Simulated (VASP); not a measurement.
All values below come from r2SCAN meta-GGA, VASP's PBE PAW potentials (set 64) (plane waves; VASP). Each cell was relaxed at this level, without spin-orbit coupling.

**Question.** Which of these comes out without a gap?
A. MgH2, P4_2/mnm (136)
B. SrTe, Fm-3m (225)
C. C, Fd-3m (227)
D. Li, Im-3m (229)

**Answer.** D, Li, Im-3m (229). The others have gaps of 4.33 eV (C, Fd-3m (227)), 2.15 eV (SrTe, Fm-3m (225)), 4.39 eV (MgH2, P4_2/mnm (136)).
